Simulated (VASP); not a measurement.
# Rb2NaScF6 (Fm-3m) in VASP: single point with r2SCAN

Aim: the single point of Rb2NaScF6 with r2SCAN.

Program: VASP 6.6.1. These are calculated values, not measurements. Logs are shortened: lines on timing, memory, paths and dates and some standing lists are left out, and cuts for length are marked.

## 1. The cell of the first run

The structure is cubic, space group Fm-3m (No. 225). Conventional cell: a = 8.572 Å, b = 8.572 Å, c = 8.572 Å, α = 90.00°, β = 90.00°, γ = 90.00°. Rb (site symmetry -43m) has 12 F at 3.03 Å and 4 Sc at 3.71 Å and 4 Na at 3.71 Å within 4.0 Å. Within 2.7 Å of Sc (site symmetry m-3m) lie 6 F at 2.02 Å. Within 2.7 Å of F (site symmetry 4mm) lie 1 Sc at 2.02 Å and 1 Na at 2.27 Å. Na (site symmetry m-3m) has 6 F at 2.27 Å within 3.0 Å.

## 2. Single point, r2SCAN

POSCAR reads:

```
Rb2NaScF6
1.0
    0.0000000000      4.2859985370      4.2859985370
    4.2859985370      0.0000000000      4.2859985370
    4.2859985370      4.2859985370      0.0000000000
Rb Sc F Na
2 1 6 1
Direct
    0.2500000000      0.2500000000      0.2500000000
    0.7500000000      0.7500000000      0.7500000000
    0.0000000000      0.0000000000      0.0000000000
    0.7647257390      0.2352742610      0.2352742610
    0.2352742610      0.7647257390      0.2352742610
    0.2352742610      0.7647257390      0.7647257390
    0.7647257390      0.2352742610      0.7647257390
    0.2352742610      0.2352742610      0.7647257390
    0.7647257390      0.7647257390      0.2352742610
    0.5000000000      0.5000000000      0.5000000000
```

INCAR.step1 reads:

```
SYSTEM = Rb2NaScF6
ALGO     = Normal         ! electronic algorithm
EDIFF    = 1E-4           ! SCF threshold, eV
ENCUT    = 520            ! plane-wave cutoff, eV
GGA      = PE             ! functional
ISMEAR   = -1             ! smearing method
LASPH    = .TRUE.         ! aspherical terms in the spheres
LCHARG   = .FALSE.        ! write CHGCAR
LREAL    = .FALSE.        ! projectors in reciprocal space
LWAVE    = .TRUE.         ! write WAVECAR
NBANDS   = 50             ! bands
NELM     = 80             ! most SCF steps
PREC     = Accurate       ! precision mode
SIGMA    = 0.1            ! smearing width, eV
```

INCAR.step2 reads:

```
SYSTEM = Rb2NaScF6
ALGO     = Normal         ! electronic algorithm
EDIFF    = 1E-6           ! SCF threshold, eV
ENCUT    = 520            ! plane-wave cutoff, eV
ISIF     = 2              ! what is computed and relaxed
ISMEAR   = -1             ! smearing method
ISTART   = 1            
LASPH    = .TRUE.         ! aspherical terms in the spheres
LCHARG   = .FALSE.        ! write CHGCAR
LMIXTAU  = .TRUE.       
LREAL    = .FALSE.        ! projectors in reciprocal space
LWAVE    = .FALSE.        ! write WAVECAR
METAGGA  = R2SCAN         ! meta-GGA
NBANDS   = 50             ! bands
NELM     = 80             ! most SCF steps
PREC     = Accurate       ! precision mode
SIGMA    = 0.1            ! smearing width, eV
```

KPOINTS reads:

```
k-points
0
G
  5 5 5
  0 0 0
```

Potentials or basis: VASP PAW PBE potentials, release 64 (Rb_sv, Sc_sv, F, Na_pv).

Launch:

```sh
> cat potpaw_PBE.64/Rb_sv/POTCAR potpaw_PBE.64/Sc_sv/POTCAR potpaw_PBE.64/F/POTCAR potpaw_PBE.64/Na_pv/POTCAR > POTCAR
> cp INCAR.step1 INCAR
> mpirun -np 1 vasp_std > vasp.out
> cp INCAR.step2 INCAR
> mpirun -np 1 vasp_std > vasp.out
```

OUTCAR:

```text
SYSTEM = Rb2NaScF6
   EDIFF = 1E-6
   ENCUT = 520
   ISIF = 2
   ISMEAR = -1
   ISTART = 1
   LASPH = .TRUE.
   LREAL = .FALSE.
   METAGGA = R2SCAN
   NELM = 80
   PREC = Accurate

 ion  position               nearest neighbor table
   1  0.250  0.250  0.250-   4 3.03   7 3.03   9 3.03   5 3.03   6 3.03   9 3.03   6 3.03   7 3.03
                             8 3.03   4 3.03   5 3.03   8 3.03   3 3.71   3 3.71   3 3.71  10 3.71
   2  0.750  0.750  0.750-   6 3.03   7 3.03   9 3.03   4 3.03   5 3.03   9 3.03   4 3.03   7 3.03
                             8 3.03   5 3.03   6 3.03   8 3.03  10 3.71  10 3.71   3 3.71  10 3.71
   3  0.000  0.000  0.000-   4 2.02   5 2.02   6 2.02   7 2.02   8 2.02   9 2.02   2 3.71   2 3.71
                             2 3.71   1 3.71   1 3.71   1 3.71   2 3.71   1 3.71
   4  0.765  0.235  0.235-   3 2.02  10 2.27   1 3.03   2 3.03   2 3.03   1 3.03
   5  0.235  0.765  0.235-   3 2.02  10 2.27   1 3.03   2 3.03   2 3.03   1 3.03
   6  0.235  0.765  0.765-   3 2.02  10 2.27   2 3.03   2 3.03   1 3.03   1 3.03
   7  0.765  0.235  0.765-   3 2.02  10 2.27   2 3.03   2 3.03   1 3.03   1 3.03
   8  0.235  0.235  0.765-   3 2.02  10 2.27   1 3.03   2 3.03   2 3.03   1 3.03
   9  0.765  0.765  0.235-   3 2.02  10 2.27   2 3.03   2 3.03   1 3.03   1 3.03
  10  0.500  0.500  0.500-   4 2.27   5 2.27   6 2.27   7 2.27   8 2.27   9 2.27   1 3.71   1 3.71
                             1 3.71   2 3.71   2 3.71   2 3.71   2 3.71   1 3.71

  LATTYP: Found a face centered cubic cell.
 ALAT       =     8.5719970740

  Lattice vectors:

 A1 = (   0.0000000000,   4.2859985370,   4.2859985370)
 A2 = (   4.2859985370,   0.0000000000,   4.2859985370)
 A3 = (   4.2859985370,   4.2859985370,   0.0000000000)

Analysis of symmetry for initial positions (statically):
=====================================================================
 Subroutine PRICEL returns:
 Original cell was already a primitive cell.

 Routine SETGRP: Setting up the symmetry group for a
 face centered cubic supercell.

 Subroutine GETGRP returns: Found 48 space group operations
 (whereof 48 operations were pure point group operations)
 out of a pool of 48 trial point group operations.

The static configuration has the point symmetry O_h .

Analysis of symmetry for dynamics (positions and initial velocities):
=====================================================================
 Subroutine PRICEL returns:
 Original cell was already a primitive cell.

 Routine SETGRP: Setting up the symmetry group for a
 face centered cubic supercell.

 Subroutine GETGRP returns: Found 48 space group operations
 (whereof 48 operations were pure point group operations)
 out of a pool of 48 trial point group operations.

The dynamic configuration has the point symmetry O_h .

 Subroutine INISYM returns: Found 48 space group operations
 (whereof 48 operations are pure point group operations),
 and found     1 'primitive' translations

----------------------------------------------------------------------------------------

                                     Primitive cell

  volume of cell :     157.4657

  direct lattice vectors                    reciprocal lattice vectors
     0.000000000  4.285998537  4.285998537    -0.116658929  0.116658929  0.116658929
     4.285998537  0.000000000  4.285998537     0.116658929 -0.116658929  0.116658929
     4.285998537  4.285998537  0.000000000     0.116658929  0.116658929 -0.116658929

  length of vectors
     6.061317259  6.061317259  6.061317259     0.202059193  0.202059193  0.202059193

  position of ions in fractional coordinates (direct lattice)
     0.250000000  0.250000000  0.250000000
     0.750000000  0.750000000  0.750000000
     0.000000000  0.000000000  0.000000000
     0.764725739  0.235274261  0.235274261
     0.235274261  0.764725739  0.235274261
     0.235274261  0.764725739  0.764725739
     0.764725739  0.235274261  0.764725739
     0.235274261  0.235274261  0.764725739
     0.764725739  0.764725739  0.235274261
     0.500000000  0.500000000  0.500000000

  ion indices of the primitive-cell ions
   primitive index   ion index
                 1           1
                 2           2
                 3           3
                 4           4
                 5           5
                 6           6
                 7           7
                 8           8
                 9           9
                10          10

----------------------------------------------------------------------------------------

 KPOINTS: k-points

Automatic generation of k-mesh.
 Grid dimensions read from file:
 generate k-points for:    5    5    5

 Generating k-lattice:

  Cartesian coordinates                     Fractional coordinates (reciprocal lattice)
    -0.023331786  0.023331786  0.023331786     0.200000000  0.000000000  0.000000000
     0.023331786 -0.023331786  0.023331786     0.000000000  0.200000000  0.000000000
     0.023331786  0.023331786 -0.023331786     0.000000000  0.000000000  0.200000000

  Length of vectors
     0.040411839  0.040411839  0.040411839

  Shift w.r.t. Gamma in fractional coordinates (k-lattice)
     0.000000000  0.000000000  0.000000000

 Subroutine IBZKPT returns following result:
 ===========================================

 Found     10 irreducible k-points:

 Following reciprocal coordinates:
            Coordinates               Weight
  0.000000  0.000000  0.000000      1.000000
  0.200000  0.000000  0.000000      8.000000
  0.400000  0.000000  0.000000      8.000000
  0.200000  0.200000  0.000000      6.000000
  0.400000  0.200000  0.000000     24.000000
 -0.400000  0.200000  0.000000     24.000000
 -0.200000  0.200000  0.000000     12.000000
  0.400000  0.400000  0.000000      6.000000
 -0.400000  0.400000  0.000000     12.000000
 -0.400000  0.400000  0.200000     24.000000
   k-points           NKPTS =     10   k-points in BZ     NKDIM =     10   number of bands    NBANDS=     50
   number of dos      NEDOS =    301   number of ions     NIONS =     10
   total plane-waves  NPLWV = 110592
   dimension x,y,z NGX =    48 NGY =   48 NGZ =   48
   dimension x,y,z NGXF=    96 NGYF=   96 NGZF=   96
   ions per type =               2   1   6   1
   NGX,Y,Z   is equivalent  to a cutoff of  13.17, 13.17, 13.17 a.u.
   NGXF,Y,Z  is equivalent  to a cutoff of  26.33, 26.33, 26.33 a.u.
 SYSTEM =  Rb2NaScF6
   PREC   = accura    normal or accurate (medium, high low for compatibility)
   ISTART =      1    job   : 0-new  1-cont  2-samecut
   ICHARG =      0    charge: 1-file 2-atom 10-const
   ISPIN  =      1    spin polarized calculation?
   LNONCOLLINEAR =      F non collinear calculations
   LSORBIT =      F    spin-orbit coupling
   LASPH  =      T    aspherical Exc in radial PAW
   ENCUT  =  520.0 eV  38.22 Ry    6.18 a.u.  11.27 11.27 11.27*2*pi/ulx,y,z
   NELM   =     80;   NELMIN=  2; NELMDL=  0     # of ELM steps
   EDIFF  = 0.1E-05   stopping-criterion for ELM
   LREAL  =      F    real-space projection
   EDIFFG = 0.1E-04   stopping-criterion for IOM
   NSW    =      0    number of steps for IOM
   IBRION =     -1    ionic relax: 0-MD 1-quasi-New 2-CG
   NFREE  =      0    steps in history (QN), initial steepest desc. (CG)
   ISIF   =      2    stress and relaxation
   ISYM   =      2    0-nonsym 1-usesym 2-fastsym
   POTIM  = 0.5000    time-step for ionic-motion
   TEBEG  =    0.0;   TEEND  =   0.0 temperature during run
   PSTRESS=    0.0 pullay stress
   NELECT =      78.0000    total number of electrons
   NUPDOWN=      -1.0000    fix difference up-down
   EMIN   =  10.00;   EMAX   =-10.00  energy-range for DOS
   EFERMI =   0.00;   METHOD = LEGACY
   ISMEAR =    -1;   SIGMA  =   0.10  broadening in eV -4-tet -1-fermi 0-gaus
   EFERMI_NEDOS =   21; number of points for ismear=-14 and -15
   IALGO  =     38    algorithm
   IMIX   =      4    mixing-type and parameters
     AMIX     =   0.40;   BMIX     =  1.00
     AMIX_MAG =   1.60;   BMIX_MAG =  1.00
  volume/ion in A,a.u.               =      15.75       106.26
  Fermi-wavevector in a.u.,A,eV,Ry     =   1.295322  2.447803 22.828652  1.677859
  Thomas-Fermi vector in A             =   2.426849
   LORBIT       =      0    0 simple, 1 ext, 2 COOP (PROOUT), +10 PAW based schemes
   METAGGA = R2SCAN    functional components
   LHFCALC =     F    Hartree Fock is set to
   AEXX    =    0.0000 exact exchange contribution
   IVDW    =     0    specifies the selected vdW correction
   LEPSILON=     F    determine dielectric tensor
   LRPA    =     F    only Hartree local field effects (RPA)
 non-spin polarized calculation
  energy-cutoff  :      520.00
  volume of cell :      157.47
 maximum number of plane-waves:      4279
 NGX is ok and might be reduce to    48
   NGX = 23   NGY = 23   NGZ = 23

 number of electron      78.0000025 magnetization

 Free energy of the ion-electron system (eV)
  ---------------------------------------------------
  ext. energy  EPLUGINS =         0.00000000
  ---------------------------------------------------
  free energy    TOTEN  =       -97.23475912 eV

  energy without entropy =      -97.23475912  energy(sigma->0) =      -97.23475912

 E-fermi :  -0.4529     XC(G=0):  -9.6616

 val. band max:       -2.8753039704   @ k =   0.0000   0.0000   0.0000
 cond. band min:       4.9667140731   @ k =   0.0000   0.0000   0.0000
 fundamental gap:      7.8420180436
 Fermi energy:        -0.4529438971

 k-point     1 :       0.0000    0.0000    0.0000
  band No.  band energies     occupation
      1     -50.1744      2.00000
      2     -28.1779      2.00000
      3     -28.1779      2.00000
      4     -28.1779      2.00000
      5     -25.9235      2.00000
      6     -25.8387      2.00000
[... 42 lines left out ...]
     49       8.1850      0.00000
     50       8.1851      0.00000

 k-point     2 :       0.2000    0.0000    0.0000
  band No.  band energies     occupation
      1     -50.1744      2.00000
      2     -28.1794      2.00000
      3     -28.1776      2.00000
      4     -28.1775      2.00000
      5     -25.9096      2.00000
      6     -25.8427      2.00000
[... 42 lines left out ...]
     49       8.5394      0.00000
     50       8.5394      0.00000

 k-point     3 :       0.4000    0.0000    0.0000
  band No.  band energies     occupation
      1     -50.1744      2.00000
      2     -28.1818      2.00000
      3     -28.1769      2.00000
      4     -28.1769      2.00000
      5     -25.8809      2.00000
      6     -25.8555      2.00000
[... 360 lines left out ...]
     49       9.0358      0.00000
     50       9.9965      0.00000

 k-point    10 :      -0.4000    0.4000    0.2000
  band No.  band energies     occupation
      1     -50.1744      2.00000
      2     -28.1805      2.00000
      3     -28.1794      2.00000
      4     -28.1777      2.00000
      5     -25.8686      2.00000
      6     -25.8573      2.00000
[... 42 lines left out ...]
     49       9.0227      0.00000
     50       9.3302      0.00000

------------------------ aborting loop because EDIFF is reached ----------------------------------------

  FORCE on cell =-STRESS in cart. coord.  units (eV):
  Direction    XX          YY          ZZ          XY          YZ          ZX
  --------------------------------------------------------------------------------------
  -------------------------------------------------------------------------------------
  Total        0.2322806      0.2322806      0.2322806     -0.0000000     -0.0000000     -0.0000000
  in kB        2.3634017      2.3634017      2.3634017     -0.0000000     -0.0000000     -0.0000000
  external PRESSURE =       2.3634017 kB  Pullay stress =       0.0000000 kB

 VOLUME and BASIS-vectors are now :
 -----------------------------------------------------------------------------
  energy-cutoff  :      520.00
  volume of cell :      157.47
      direct lattice vectors                 reciprocal lattice vectors
     0.000000000  4.285998537  4.285998537    -0.116658929  0.116658929  0.116658929
     4.285998537  0.000000000  4.285998537     0.116658929 -0.116658929  0.116658929
     4.285998537  4.285998537  0.000000000     0.116658929  0.116658929 -0.116658929

 POSITION                                       TOTAL-FORCE (eV/Angst)
 -----------------------------------------------------------------------------------
      2.14300      2.14300      2.14300        -0.000000     -0.000000      0.000000
      6.42900      6.42900      6.42900        -0.000000     -0.000000     -0.000000
      0.00000      0.00000      0.00000         0.000000      0.000000      0.000000
      2.01677      4.28600      4.28600         0.137433      0.000000      0.000000
      4.28600      2.01677      4.28600         0.000000      0.137433      0.000000
      6.55523      4.28600      4.28600        -0.137433      0.000000      0.000000
      4.28600      6.55523      4.28600         0.000000     -0.137433      0.000000
      4.28600      4.28600      2.01677         0.000000      0.000000      0.137433
      4.28600      4.28600      6.55523         0.000000      0.000000     -0.137433
      4.28600      4.28600      4.28600         0.000000      0.000000     -0.000000
 -----------------------------------------------------------------------------------
    total drift:                               -0.000000     -0.000000     -0.000000

  FREE ENERGIE OF THE ION-ELECTRON SYSTEM (eV)
  ---------------------------------------------------
  free  energy   TOTEN  =       -97.2347591249 eV

  energy  without entropy=      -97.2347591248  energy(sigma->0) =      -97.23475912
```

Run time: 7.2 min. Hardware: 1 thread of Oxide Virtual Turin-like, shared host; peak memory 0.37 GiB.

Results:

| Item | Value |
| --- | --- |
| Free energy | -97.2348 eV |
| Pressure | 0.2 GPa |
| Largest force | 0.137 eV/Å |
| Band gap on the k mesh | 7.84 eV |

Forces on the atoms (eV/Å):
```
Rb   0.000  0.000  0.000
Rb   0.000  0.000  0.000
Sc   0.000  0.000  0.000
F    0.137  0.000  0.000
F    0.000  0.137  0.000
F   -0.137  0.000  0.000
F    0.000 -0.137  0.000
F    0.000  0.000  0.137
F    0.000  0.000 -0.137
Na   0.000  0.000  0.000
```

Caveat: the PAW data sets were made with another functional, which shifts forces and pressure a little; an odd mesh through Γ misses points on the zone boundary, where band edges can lie.
